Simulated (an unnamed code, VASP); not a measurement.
# TaC: VASP beside the unnamed code, part 2 of 2

One calculation is typed for both programs; each brings its own data sets. How far apart do they land? The structure shown is the end of the unnamed-code relaxation below.

VASP 6.6.1 and the unnamed code.

So far. Step 3 (VASP: single point, PBEsol, pair 1): The run ends at a pressure of 6.71 GPa.

## 6. VASP: single point, PBEsol, pair 2

Level of this step: PBEsol; plane waves and PAW (Ta_pv, C) (VASP).

The same cell, functional, mesh and smearing now go to VASP, with its own data sets.

Input file INCAR:

```
SYSTEM = TaC
PREC = Accurate
ENCUT = 600
EDIFF = 1E-06
NELM = 120
ISMEAR = -1
SIGMA = 0.05
LREAL = .FALSE.
ALGO = Normal
GGA = PS
NBANDS = 21
LASPH = .TRUE.
LORBIT = 11
LWAVE = .FALSE.
LCHARG = .FALSE.
ISIF = 2
GGA_COMPAT = .FALSE.
KPAR = 2
```

Input file POSCAR:

```
TaC
1.0
    3.1393760000      0.0000000000      0.0000000000
    0.0000000000      3.1393760000      0.0000000000
    0.0000000000      0.0000000000      4.4453463993
Ta C
2 2
Direct
    0.0000000000      0.0000000000      0.0000000000
    0.5000000000      0.5000000000      0.5000000000
    0.0000000000      0.0000000000      0.5000000000
    0.5000000000      0.5000000000      0.0000000000
```

Input file KPOINTS:

```
Automatic mesh
0
Gamma
14 14 10
0 0 0
```

PAW data sets: Ta_pv and C (PBE family, release 64).

Command:

```bash
> mpirun -np 2 vasp_std
```

Numbers of over 12 decimals in the logs are rounded to 6 here.

Log:

```text
[banner, memory and clock lines left out]
running    2 mpi-ranks, on    1 nodes
[...]
[... a notice as in an earlier step ...]

 LDA part: xc-table for (Slater+PW92), standard interpolation
 POSCAR, INCAR and KPOINTS ok, starting setup
[...]
entering main loop
       N       E                     dE             d eps       ncg     rms          rms(c)
DAV:   1     0.243213209882E+03    0.24321E+03   -0.17795E+04  9072   0.165E+03
DAV:   2    -0.412323521276E+02   -0.28445E+03   -0.27479E+03 10592   0.433E+02
DAV:   3    -0.533607747061E+02   -0.12128E+02   -0.11825E+02 11554   0.784E+01
DAV:   4    -0.535476638865E+02   -0.18689E+00   -0.18606E+00 11109   0.937E+00
[...]
DAV:  11    -0.470534961024E+02    0.48880E-04   -0.15208E-04 11477   0.947E-02    0.190E-02
DAV:  12    -0.470534931062E+02    0.29962E-05   -0.25017E-05 11906   0.344E-02    0.684E-03
DAV:  13    -0.470534926077E+02    0.49853E-06   -0.23652E-06  9114   0.106E-02
   1 F= -.47053493E+02 E0= -.47048511E+02  d E =-.996351E-02
```

OUTCAR, selected parts (step 6):

```text
  Total        0.0220705      0.0220705      0.2229256      0.0000000      0.0000000      0.0000000
  in kB        0.8071061      0.8071061      8.1522649      0.0000000      0.0000000      0.0000000
  external PRESSURE =       3.2554923 kB  Pullay stress =       0.0000000 kB

 POSITION                                       TOTAL-FORCE (eV/Angst)
 -----------------------------------------------------------------------------------
      0.00000      0.00000      0.00000        -0.000000     -0.000000     -0.000000
      1.56969      1.56969      2.22267         0.000000      0.000000     -0.000000
      0.00000      0.00000      2.22267        -0.000000     -0.000000     -0.000000
      1.56969      1.56969      0.00000        -0.000000     -0.000000      0.000000
 -----------------------------------------------------------------------------------
    total drift:                                0.000000      0.000000      0.000000

  FREE ENERGIE OF THE ION-ELECTRON SYSTEM (eV)
  ---------------------------------------------------
  free  energy   TOTEN  =       -47.0534926077 eV

  energy  without entropy=      -47.0435290960  energy(sigma->0) =      -47.04851085

[... 1 part as in an earlier step ...]

[... 2 further parts left out ...]
[key lines of the parts left out:]
E-fermi :   8.3665
```

The run ends at a pressure of 0.33 GPa.

## 7. Comparison

What differs besides the data sets and the points named for the pairs above, as far as they apply: the data sets hold 34 valence electrons in the unnamed code (on its PAW soft_1 files) and 30 in VASP. Total energies have different zeros and are not compared.

The two programs side by side:

```
      quantity  unnamed  VASP  difference
pressure (GPa)   -0.48  0.33       -0.80
```

## 8. The unnamed code: relaxation, PBEsol

This run makes the geometry at which the two programs are then compared. The cell compared in this pair holds 44.57 Å³, against 43.81 Å³ for the pair before.

The structure compared here is the end of the unnamed-code relaxation.

Input file input.yaml:

```yaml
crystal:
  lattice:
    - [3.17076976, 0.0, 0.0]
    - [0.0, 3.17076976, 0.0]
    - [0.0, 0.0, 4.413109512]
  atoms:
    - { symbol: Ta, position: [0.0, 0.0, 0.0] }
    - { symbol: Ta, position: [0.5, 0.5, 0.5] }
    - { symbol: C, position: [0.0, 0.0, 0.5] }
    - { symbol: C, position: [0.5, 0.5, 0.0] }
kpoints:
  mp_grid: { grid: [14, 14, 10] }
scf:
  occupations: { method: fermi_dirac, width: 0.05 }
hamiltonian:
  xc: pbesol
  pseudopotentials: { kind: paw, paw: { folder: soft_1 }, xc_functional: pbe }
basis:
  ecutwfc: 600
output:
  forces: true
  stress: true
relax:
  f_tol: 0.005
  max_steps: 70
  cell: { stress_tol: 0.02, p_target: 0, fix: [a, b, alpha, beta, gamma] }
```

Command:

```bash
> dft run input.yaml --threads 4 --pin off --max-ram 10240MiB --backend cpu --events-out ev --progress --plain --runs-dir out
```

Log:

```text
[...]
Crystal: 4 atoms, lattice volume = 44.368 Å³
Basis set: ecut = 600 eV, 1473 PW (Γ), exchange–correlation on 54×54×72 points (8 copies of the dense FFT grid, shifted against one another)
Bands: 21, of which v1, the nominal top of the filled ones, is band 17 counted from 1 (16 counted from 0)
Symmetry: 32 space group operations
[...]
k-points: 216 of 1960
[...]
0.000000       0.000000      -0.016254
  P = ⅓ Tr σ = -6.0004 GPa (-60.004 kbar)
--- Relaxed structure (3 steps of the walk, 3 accepted, 1 SCFs on fresh bases) ---
[...]
cell:  # Å, volume = 44.5652 Å³
    - [3.17076976, 0, 0.0]
    - [0, 3.17076976, 0.0]
    - [0.0, 0.0, 4.432676]
  atoms:
    - { symbol: Ta, position: [0, 0, 0.0] }
    - { symbol: Ta, position: [0.5, 0.5, 0.5] }
    - { symbol: C, position: [0, 0, 0.5] }
    - { symbol: C, position: [0.5, 0.5, 0.0] }
[key lines of the parts left out:]
SCF converged after 5 iterations
Free energy (F): -20110.902911 eV
Fermi energy:    19.604118 eV
```

Wall time 12 s (4 threads of Arm Neoverse V2, shared host); peak memory 0.57 GiB.

## 9. VASP: single point, PBEsol, pair 3

The same cell, functional, mesh and smearing now go to VASP, with its own data sets.

INCAR is that of step 6.

Input file POSCAR:

```
TaC
1.0
    3.1707697600      0.0000000000      0.0000000000
    0.0000000000      3.1707697600      0.0000000000
    0.0000000000      0.0000000000      4.4326762898
Ta C
2 2
Direct
    0.0000000000      0.0000000000      0.0000000000
    0.5000000000      0.5000000000      0.5000000000
    0.0000000000      0.0000000000      0.5000000000
    0.5000000000      0.5000000000      0.0000000000
```

KPOINTS is that of step 6.

Command:

```bash
> mpirun -np 2 vasp_std
```

Log:

```text
[... set-up lines as in an earlier step ...]
 entering main loop
       N       E                     dE             d eps       ncg     rms          rms(c)
DAV:   1     0.243777866326E+03    0.24378E+03   -0.17804E+04  9080   0.164E+03
DAV:   2    -0.413255293401E+02   -0.28510E+03   -0.27580E+03 10561   0.432E+02
DAV:   3    -0.533496356858E+02   -0.12024E+02   -0.11759E+02 11568   0.776E+01
DAV:   4    -0.535419830827E+02   -0.19235E+00   -0.19126E+00 11382   0.943E+00
[...]
DAV:  11    -0.470304991476E+02    0.57042E-04   -0.18429E-04 11464   0.101E-01    0.196E-02
DAV:  12    -0.470304963740E+02    0.27736E-05   -0.24951E-05 12072   0.339E-02    0.653E-03
DAV:  13    -0.470304958502E+02    0.52384E-06   -0.24817E-06  9403   0.105E-02
   1 F= -.47030496E+02 E0= -.47024581E+02  d E =-.118288E-01
```

Parts of OUTCAR (step 9):

```text
  Total       -2.3032567     -2.3032567      0.2183900      0.0000000     -0.0000000      0.0000000
  in kB      -82.8051770    -82.8051770      7.8514134      0.0000000     -0.0000000      0.0000000
  external PRESSURE =     -52.5863135 kB  Pullay stress =       0.0000000 kB

 POSITION                                       TOTAL-FORCE (eV/Angst)
 -----------------------------------------------------------------------------------
      0.00000      0.00000      0.00000        -0.000000     -0.000000      0.000000
      1.58538      1.58538      2.21634         0.000000      0.000000     -0.000000
      0.00000      0.00000      2.21634        -0.000000     -0.000000      0.000000
      1.58538      1.58538      0.00000        -0.000000     -0.000000      0.000000
 -----------------------------------------------------------------------------------
    total drift:                                0.000000      0.000000      0.000000

  FREE ENERGIE OF THE ION-ELECTRON SYSTEM (eV)
  ---------------------------------------------------
  free  energy   TOTEN  =       -47.0304958502 eV

  energy  without entropy=      -47.0186670362  energy(sigma->0) =      -47.02458144

[... 1 part as in an earlier step ...]

[... 2 further parts left out ...]
[key lines of the parts left out:]
E-fermi :   8.1794
```

The run ends at a pressure of -5.26 GPa.

## 10. Comparison

What differs besides the data sets and the points named for the pairs above, as far as they apply: the data sets hold 34 valence electrons in the unnamed code (on its PAW soft_1 files) and 30 in VASP. Total energies have different zeros and are not compared.

Compared:

```
      quantity  unnamed  VASP  difference
pressure (GPa)   -6.00  -5.26       -0.74
```

## 11. Results

```
difference in pressure (single point, PBEsol, pair 1) : -0.87 GPa
difference in pressure (single point, PBEsol, pair 2) : -0.80 GPa
difference in pressure (single point, PBEsol, pair 3) : -0.74 GPa
```

In words: The difference in pressure is -0.87 GPa (single point, PBEsol, pair 1), within the 1 GPa picked in this series as the mark of a large difference. The data sets hold unlike numbers of valence electrons (34 in the unnamed code and 30 in VASP), so part of the differences may come from the potentials. 4 further pairs of this series are not shown here. Such differences can come from data sets, numerical settings and the points named under the comparisons, not from the functional's error against experiment.

[Lines on the potential files, build, host, timing and source positions are cut from VASP's logs without a mark.]

[Logs are printed without paths, hosts, clocks, repeated set-up lines and the standing remarks that a program may print on its own settings, such as how far it seeks lower states.]

[Hosts, paths, dates, database ids (printed as entryN), source tags and the programs' standing remarks are cut or masked in the printed files.]

[VASP runs that did not converge can be left out without a line of their own.]
